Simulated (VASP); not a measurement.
# LuNb4 (Im-3m) in VASP: notebook

One crystal, LuNb4, is run at these levels: PBE; tasks: single point, relaxation of cell and atoms.

Everything below comes from runs of VASP 6.6.1. Logs are shortened: lines on timing, memory, paths and dates and some standing lists are left out, and cuts for length are marked.

## 1. The cell of the first run

Symmetry: Im-3m, No. 229, cubic system. Conventional cell: a = 5.568 Å, b = 5.568 Å, c = 5.568 Å, α = 90.00°, β = 90.00°, γ = 90.00°. Lu (site symmetry m-3m) is surrounded by 8 Nb at 2.41 Å. Around Nb (site symmetry -3m) lie 2 Lu at 2.41 Å.

The cell was built by a generator and needn't be a form met in nature.

## 2. Single point, PBE (species swapped into the MnGa4 type (Im-3m, No. 229))

Input file INCAR:

```
SYSTEM = LuNb4
PREC = Accurate
ENCUT = 520
EDIFF = 1E-6
ISMEAR = 0
SIGMA = 0.1
LREAL = .False.
LASPH = .True.
NELM = 100
ALGO = Normal
ISIF = 2
LWAVE = .False.
LCHARG = .True.
GGA = PE
LELF = .True.
LVHAR = .True.
NBANDS = 46
```

Input file KPOINTS:

```
Automatic mesh
0
Gamma
  4 4 4
  0 0 0
```

Input file POSCAR:

```
LuNb4
1.0
   -2.7839135200      2.7839135200      2.7839135200
    2.7839135200     -2.7839135200      2.7839135200
    2.7839135200      2.7839135200     -2.7839135200
Lu Nb
1 4
Direct
    0.0000000000      0.0000000000      0.0000000000
    0.0000000000      0.0000000000      0.5000000000
    0.0000000000      0.5000000000      0.0000000000
    0.5000000000      0.0000000000      0.0000000000
    0.5000000000      0.5000000000      0.5000000000
```

Potentials or basis: VASP PAW PBE potentials, release 64 (Lu, Nb_sv).

The run is started by

```
cat potpaw_PBE.64/Lu/POTCAR potpaw_PBE.64/Nb_sv/POTCAR > POTCAR
mpirun -np 1 vasp_std > vasp.out
```

OUTCAR:

```text
SYSTEM = LuNb4
   PREC = Accurate
   ENCUT = 520
   EDIFF = 1E-6
   ISMEAR = 0
   LREAL = .False.
   LASPH = .True.
   NELM = 100
   ISIF = 2
   GGA = PE

 ion  position               nearest neighbor table
   1  0.000  0.000  0.000-   2 2.41   3 2.41   4 2.41   5 2.41   2 2.41   3 2.41   4 2.41   5 2.41

   2  0.000  0.000  0.500-   1 2.41   1 2.41   4 2.78   5 2.78   3 2.78   3 2.78   4 2.78   5 2.78

   3  0.000  0.500  0.000-   1 2.41   1 2.41   4 2.78   5 2.78   2 2.78   2 2.78   5 2.78   4 2.78

   4  0.500  0.000  0.000-   1 2.41   1 2.41   3 2.78   5 2.78   5 2.78   2 2.78   2 2.78   3 2.78

   5  0.500  0.500  0.500-   1 2.41   1 2.41   3 2.78   4 2.78   4 2.78   3 2.78   2 2.78   2 2.78

  LATTYP: Found a body centered cubic cell.
 ALAT       =     5.5678270400

  Lattice vectors:

 A1 = (  -2.7839135200,   2.7839135200,   2.7839135200)
 A2 = (   2.7839135200,  -2.7839135200,   2.7839135200)
 A3 = (   2.7839135200,   2.7839135200,  -2.7839135200)

Analysis of symmetry for initial positions (statically):
=====================================================================
 Subroutine PRICEL returns:
 Original cell was already a primitive cell.

 Routine SETGRP: Setting up the symmetry group for a
 body centered cubic supercell.

 Subroutine GETGRP returns: Found 48 space group operations
 (whereof 48 operations were pure point group operations)
 out of a pool of 48 trial point group operations.

The static configuration has the point symmetry O_h .

Analysis of symmetry for dynamics (positions and initial velocities):
=====================================================================
 Subroutine PRICEL returns:
 Original cell was already a primitive cell.

 Routine SETGRP: Setting up the symmetry group for a
 body centered cubic supercell.

 Subroutine GETGRP returns: Found 48 space group operations
 (whereof 48 operations were pure point group operations)
 out of a pool of 48 trial point group operations.

The dynamic configuration has the point symmetry O_h .

 Subroutine INISYM returns: Found 48 space group operations
 (whereof 48 operations are pure point group operations),
 and found     1 'primitive' translations

----------------------------------------------------------------------------------------

                                     Primitive cell

  volume of cell :      86.3033

  direct lattice vectors                    reciprocal lattice vectors
    -2.783913520  2.783913520  2.783913520     0.000000000  0.179603280  0.179603280
     2.783913520 -2.783913520  2.783913520     0.179603280  0.000000000  0.179603280
     2.783913520  2.783913520 -2.783913520     0.179603280  0.179603280  0.000000000

  length of vectors
     4.821879661  4.821879661  4.821879661     0.253997395  0.253997395  0.253997395

  position of ions in fractional coordinates (direct lattice)
     0.000000000  0.000000000  0.000000000
     0.000000000  0.000000000  0.500000000
     0.000000000  0.500000000  0.000000000
     0.500000000  0.000000000  0.000000000
     0.500000000  0.500000000  0.500000000

  ion indices of the primitive-cell ions
   primitive index   ion index
                 1           1
                 2           2
                 3           3
                 4           4
                 5           5

----------------------------------------------------------------------------------------

 KPOINTS: Automatic mesh

Automatic generation of k-mesh.
 Grid dimensions read from file:
 generate k-points for:    4    4    4

 Generating k-lattice:

  Cartesian coordinates                     Fractional coordinates (reciprocal lattice)
     0.000000000  0.044900820  0.044900820     0.250000000  0.000000000  0.000000000
     0.044900820  0.000000000  0.044900820     0.000000000  0.250000000  0.000000000
     0.044900820  0.044900820  0.000000000     0.000000000  0.000000000  0.250000000

  Length of vectors
     0.063499349  0.063499349  0.063499349

  Shift w.r.t. Gamma in fractional coordinates (k-lattice)
     0.000000000  0.000000000  0.000000000

 Subroutine IBZKPT returns following result:
 ===========================================

 Found      8 irreducible k-points:

 Following reciprocal coordinates:
            Coordinates               Weight
  0.000000  0.000000  0.000000      1.000000
  0.250000  0.000000  0.000000     12.000000
  0.500000  0.000000  0.000000      6.000000
  0.250000  0.250000  0.000000     24.000000
  0.250000  0.250000  0.250000      2.000000
 -0.250000  0.250000  0.250000      6.000000
  0.500000  0.500000  0.250000     12.000000
  0.500000  0.500000  0.500000      1.000000
   k-points           NKPTS =      8   k-points in BZ     NKDIM =      8   number of bands    NBANDS=     46
   number of dos      NEDOS =    301   number of ions     NIONS =      5
   total plane-waves  NPLWV =  46656
   dimension x,y,z NGX =    36 NGY =   36 NGZ =   36
   dimension x,y,z NGXF=    72 NGYF=   72 NGZF=   72
   ions per type =               1   4
   NGX,Y,Z   is equivalent  to a cutoff of  12.41, 12.41, 12.41 a.u.
   NGXF,Y,Z  is equivalent  to a cutoff of  24.82, 24.82, 24.82 a.u.
 SYSTEM =  LuNb4
   PREC   = accura    normal or accurate (medium, high low for compatibility)
   ISTART =      0    job   : 0-new  1-cont  2-samecut
   ICHARG =      2    charge: 1-file 2-atom 10-const
   ISPIN  =      1    spin polarized calculation?
   LNONCOLLINEAR =      F non collinear calculations
   LSORBIT =      F    spin-orbit coupling
   LASPH  =      T    aspherical Exc in radial PAW
   ENCUT  =  520.0 eV  38.22 Ry    6.18 a.u.   8.97  8.97  8.97*2*pi/ulx,y,z
   NELM   =    100;   NELMIN=  2; NELMDL= -5     # of ELM steps
   EDIFF  = 0.1E-05   stopping-criterion for ELM
   LREAL  =      F    real-space projection
   EDIFFG = 0.1E-04   stopping-criterion for IOM
   NSW    =      0    number of steps for IOM
   IBRION =     -1    ionic relax: 0-MD 1-quasi-New 2-CG
   NFREE  =      0    steps in history (QN), initial steepest desc. (CG)
   ISIF   =      2    stress and relaxation
   ISYM   =      2    0-nonsym 1-usesym 2-fastsym
   POTIM  = 0.5000    time-step for ionic-motion
   TEBEG  =    0.0;   TEEND  =   0.0 temperature during run
   PSTRESS=    0.0 pullay stress
   NELECT =      77.0000    total number of electrons
   NUPDOWN=      -1.0000    fix difference up-down
   EMIN   =  10.00;   EMAX   =-10.00  energy-range for DOS
   EFERMI =   0.00;   METHOD = LEGACY
   ISMEAR =     0;   SIGMA  =   0.10  broadening in eV -4-tet -1-fermi 0-gaus
   EFERMI_NEDOS =   21; number of points for ismear=-14 and -15
   IALGO  =     38    algorithm
   IMIX   =      4    mixing-type and parameters
     AMIX     =   0.40;   BMIX     =  1.00
     AMIX_MAG =   1.60;   BMIX_MAG =  1.00
  volume/ion in A,a.u.               =      17.26       116.48
  Fermi-wavevector in a.u.,A,eV,Ry     =   1.576023  2.978252 33.794829  2.483850
  Thomas-Fermi vector in A             =   2.676919
   LORBIT       =      0    0 simple, 1 ext, 2 COOP (PROOUT), +10 PAW based schemes
   GGA     = PE    functional components
   LHFCALC =     F    Hartree Fock is set to
   AEXX    =    0.0000 exact exchange contribution
   IVDW    =     0    specifies the selected vdW correction
   LEPSILON=     F    determine dielectric tensor
   LRPA    =     F    only Hartree local field effects (RPA)
 non-spin polarized calculation
 Gauss-broadening in eV      SIGMA  =   0.10
  energy-cutoff  :      520.00
  volume of cell :       86.30
 maximum number of plane-waves:      2382
   NGX = 17   NGY = 17   NGZ = 17

 number of electron      77.0000011 magnetization

 Free energy of the ion-electron system (eV)
  ---------------------------------------------------
  ext. energy  EPLUGINS =         0.00000000
  ---------------------------------------------------
  free energy    TOTEN  =       -33.63971347 eV

  energy without entropy =      -33.60787335  energy(sigma->0) =      -33.62379341

 E-fermi :  10.1708     XC(G=0): -12.6618

 val. band max:       10.1585664328   @ k =   0.2500   0.2500   0.2500
 cond. band min:      10.1724426404   @ k =   0.5000   0.0000   0.0000
 fundamental gap:      0.0138762077
 Fermi energy:        10.1708463831

 k-point     1 :       0.0000    0.0000    0.0000
  band No.  band energies     occupation
      1     -45.3461      2.00000
      2     -44.1333      2.00000
      3     -44.1333      2.00000
      4     -44.1333      2.00000
      5     -44.0037      2.00000
      6     -21.8648      2.00000
[... 38 lines left out ...]
     45      14.3618      0.00000
     46      15.3208      0.00000

 k-point     2 :       0.2500    0.0000    0.0000
  band No.  band energies     occupation
      1     -45.2675      2.00000
      2     -44.1925      2.00000
      3     -44.1354      2.00000
      4     -44.1345      2.00000
      5     -44.0408      2.00000
      6     -21.8102      2.00000
[... 38 lines left out ...]
     45      13.3181      0.00000
     46      13.8123      0.00000

 k-point     3 :       0.5000    0.0000    0.0000
  band No.  band energies     occupation
      1     -45.1726      2.00000
      2     -44.2896      2.00000
      3     -44.1374      2.00000
      4     -44.1356      2.00000
      5     -44.0561      2.00000
      6     -21.7551      2.00000
[... 38 lines left out ...]
     45      12.6916      0.00000
     46      12.8887      0.00000

 k-point     4 :       0.2500    0.2500    0.0000
  band No.  band energies     occupation
      1     -45.1732      2.00000
      2     -44.2507      2.00000
      3     -44.2121      2.00000
      4     -44.1155      2.00000
      5     -44.0398      2.00000
      6     -21.6194      2.00000
[... 38 lines left out ...]
     45      12.8108      0.00000
     46      12.8900      0.00000

 k-point     5 :       0.2500    0.2500    0.2500
  band No.  band energies     occupation
      1     -45.1607      2.00000
      2     -44.2134      2.00000
      3     -44.2134      2.00000
      4     -44.2134      2.00000
      5     -43.9930      2.00000
      6     -21.1660      2.00000
[... 38 lines left out ...]
     45      11.2471      0.00000
     46      11.7032      0.00000

 k-point     6 :      -0.2500    0.2500    0.2500
  band No.  band energies     occupation
      1     -45.1863      2.00000
      2     -44.2109      2.00000
      3     -44.2109      2.00000
      4     -44.1201      2.00000
      5     -44.0608      2.00000
      6     -21.5920      2.00000
[... 38 lines left out ...]
     45      12.7630      0.00000
     46      13.5687      0.00000

 k-point     7 :       0.5000    0.5000    0.2500
  band No.  band energies     occupation
      1     -45.0862      2.00000
      2     -44.2883      2.00000
      3     -44.2428      2.00000
      4     -44.1593      2.00000
      5     -44.0307      2.00000
      6     -21.4916      2.00000
[... 38 lines left out ...]
     45      12.7813      0.00000
     46      13.1060      0.00000

 k-point     8 :       0.5000    0.5000    0.5000
  band No.  band energies     occupation
      1     -44.9752      2.00000
      2     -44.2870      2.00000
      3     -44.2870      2.00000
      4     -44.2870      2.00000
      5     -43.9870      2.00000
      6     -21.2925      2.00000
[... 38 lines left out ...]
     45      12.3467      0.00000
     46      14.0114      0.00000

------------------------ aborting loop because EDIFF is reached ----------------------------------------

  FORCE on cell =-STRESS in cart. coord.  units (eV):
  Direction    XX          YY          ZZ          XY          YZ          ZX
  --------------------------------------------------------------------------------------
  -------------------------------------------------------------------------------------
  Total       24.5764754     24.5764754     24.5764754     -0.0000000      0.0000000      0.0000000
  in kB      456.2500979    456.2500979    456.2500979     -0.0000000      0.0000000      0.0000000
  external PRESSURE =     456.2500979 kB  Pullay stress =       0.0000000 kB

 VOLUME and BASIS-vectors are now :
 -----------------------------------------------------------------------------
  energy-cutoff  :      520.00
  volume of cell :       86.30
      direct lattice vectors                 reciprocal lattice vectors
    -2.783913520  2.783913520  2.783913520     0.000000000  0.179603280  0.179603280
     2.783913520 -2.783913520  2.783913520     0.179603280  0.000000000  0.179603280
     2.783913520  2.783913520 -2.783913520     0.179603280  0.179603280  0.000000000

 POSITION                                       TOTAL-FORCE (eV/Angst)
 -----------------------------------------------------------------------------------
      0.00000      0.00000      0.00000         0.000000     -0.000000      0.000000
      1.39196      1.39196     -1.39196        -0.000000     -0.000000     -0.000000
      1.39196     -1.39196      1.39196         0.000000     -0.000000     -0.000000
     -1.39196      1.39196      1.39196        -0.000000      0.000000      0.000000
      1.39196      1.39196      1.39196        -0.000000      0.000000     -0.000000
 -----------------------------------------------------------------------------------
    total drift:                               -0.000000     -0.000000      0.000000

  FREE ENERGIE OF THE ION-ELECTRON SYSTEM (eV)
  ---------------------------------------------------
  free  energy   TOTEN  =       -33.6397134680 eV

  energy  without entropy=      -33.6078733510  energy(sigma->0) =      -33.62379341
```

Wall time 32 s (1 thread of Intel Xeon 6975P-C (Granite Rapids), shared host); peak memory 0.21 GiB.

What came out:

| Quantity | Value |
| --- | --- |
| Free energy | -33.6397 eV |
| Pressure | 45.6 GPa |
| Band gap on the k mesh | none (metal or under the smearing width) |

Caveat: the k mesh is coarse (spacing up to 0.40 Å⁻¹), so the values aren't converged; the pressure on the cell as given is tens of GPa. Spin-orbit coupling is left out, which matters for the levels of Lu.

## 3. Relaxation of cell and atoms, PBE (species swapped into the MnGa4 type (Im-3m, No. 229))

Input file INCAR:

```
  PREC = Accurate
  ENCUT = 600
  EDIFF = 1E-6
  ISMEAR = 0
  SIGMA = 0.1
  LREAL = F
  LASPH = T
  NELM = 60
  ALGO = Normal
  ISIF = 3
  LWAVE = F
  LCHARG = F
  GGA = PE
  IBRION = 2
  NSW = 90
  EDIFFG = -0.04
```

Input file KPOINTS:

```
regular mesh
0
Gamma
  4 4 4
```

POSCAR is that of step 2.

Potentials or basis: VASP PAW PBE potentials, release 64 (Lu, Nb_sv).

The run is started by

```
cat potpaw_PBE.64/Lu/POTCAR potpaw_PBE.64/Nb_sv/POTCAR > POTCAR
mpirun -np 1 vasp_std > vasp.out
```

Run time: 4.5 min. Hardware: 1 thread of Intel Xeon 6975P-C (Granite Rapids), shared host; peak memory 0.26 GiB.

The run converged. Its results:

| Item | Value |
| --- | --- |
| Free energy | -36.7803 eV |
| Relaxed volume | 23.02 Å³/atom |
| Relaxed cell | a = 5.307 Å, b = 5.307 Å, c = 5.307 Å, α = 109.47°, β = 109.47°, γ = 109.47° |
| Space group after relaxing (to 0.05 Å) | Im-3m (No. 229) |
| Energy gained by relaxing | 627.7 meV/atom |
| Ionic steps | 5 |
| Pressure after relaxing | 0.2 GPa |
| Band gap on the k mesh | none (metal or under the smearing width) |

The path:
```
step  energy change (eV)  largest force (eV/Å)  pressure (GPa)  volume (Å³)
   1              0.0000                0.0000           45.73        86.30
   2             -0.1340                0.0000          -15.19       163.62
   3             -3.1314                0.0000           -1.27       117.19
   4             -3.1379                0.0000           -0.54       115.96
   5             -3.1386                0.0000            0.21       115.08
```

Final structure:
```
Lu Nb
1.0
    -3.06418    3.06418    3.06418
     3.06418   -3.06418    3.06418
     3.06418    3.06418   -3.06418
Lu Nb
1 4
Direct
  0.00000 0.00000 0.00000
  0.00000 0.00000 0.50000
  0.00000 0.50000 0.00000
  0.50000 0.00000 0.00000
  0.50000 0.50000 0.50000
```

Levels at points of the mesh, in eV from the Fermi level:
```tsv
k point	band 34	band 35	band 36	band 37	band 38	band 39	band 40	band 41	band 42	band 43
(0.00, 0.00, 0.00)	-2.59	-2.05	-2.05	0.26	0.26	0.26	1.63	1.63	1.63	2.95
(0.50, 0.00, 0.00)	-1.47	-1.10	-0.34	-0.14	-0.11	-0.08	-0.06	-0.02	0.48	0.72
(0.50, 0.50, 0.50)	-1.28	-1.28	-1.28	-0.80	-0.80	-0.18	1.26	1.26	1.26	1.27
```

Caveat: the k mesh is coarse (spacing up to 0.40 Å⁻¹), so the values aren't converged; the volume moved by over 15 % at a fixed basis, so the end points are rough. The run has no spin-orbit coupling, so splittings on Lu are missing.
